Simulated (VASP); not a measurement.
VASP runs on Zr2Al (space group I4/mcm) share one base input (PBEsol GGA, plane waves, VASP's PBE PAW potentials (set 64)) and change the settings named in each case.

### INCAR
```
GGA = PS
PREC = Accurate
EDIFF = 1E-6   # SCF stop (eV)
ISIF = 2
SIGMA = 0.1
LMAXMIX = 4   # l cut-off of mixed one-centre charges
ISMEAR = 0   # Gaussian
ALGO = Normal   # blocked Davidson
ENCUT = 300   # plane-wave cut-off (eV)
LCHARG = .FALSE.
LREAL = .FALSE.   # projection in real space or not
NELM = 100
LASPH = .TRUE.   # aspherical one-centre terms
LWAVE = .FALSE.
SYSTEM = Zr2Al
```

### KPOINTS
```
Automatic mesh
0
Gamma
5 5 5
0 0 0
```

### POSCAR
```
Zr2Al
3.4032470
 -1.0000000000   1.0000000000   0.7853244269
  1.0000000000  -1.0000000000   0.7853244269
  1.0000000000   1.0000000000  -0.7853244269
Zr Al
4 2
Cart
  0.3028000000   0.6972000000   0.0000000000
  0.6972000000   0.3028000000   0.7853244269
  1.3028000000   0.3028000000   0.0000000000
 -0.3028000000   0.6972000000   0.7853244269
  0.0000000000   0.0000000000   0.3926622135
  0.0000000000  -0.0000000000   1.1779866404
```

POTCAR, in this order: Zr_sv Al (PBE.64 set). Program: vasp_std.

```csv
change,E(σ→0) (eV/atom),pressure (GPa),largest force (eV/Å),−TS (eV)
base run,-7.7219,-1.57,0.003,-0.0370
"GGA removed, POTCAR Zr_sv Al (LDA.64 set)",-7.8895,-4.37,0.027,-0.0370
"GGA_COMPAT = .FALSE., LNONCOLLINEAR = .TRUE., LSORBIT = .TRUE., MAGMOM = 0.0 0.0 0.0 0.0 0.0 0.0 0.0 0.0 0.0 0.0 0.0 0.0 0.0 0.0 0.0 0.0 0.0 0.0, program vasp_ncl",-7.7690,-1.59,0.002,-0.0371
KPOINTS 3×3×3 Γ-centred mesh,-7.7422,-1.58,0.120,-0.0183
```
 Energies of different potentials or functionals have different zeros.  At 300 eV the pressure can carry a Pulay error.

Left out are runs that ran out of time, are held back, or changed the cell or the kind of run, fixed moments of cells without a moment, rows past the twelfth, gaps on odd meshes, pressures of charged cells and columns that move by less than the noise.

The structure comes from a computed database's Zr2Al entry (I4/mcm); how it stands against other phases isn't given here. The cell was not relaxed at this level, its lattice was scaled by up to 2.5 %.
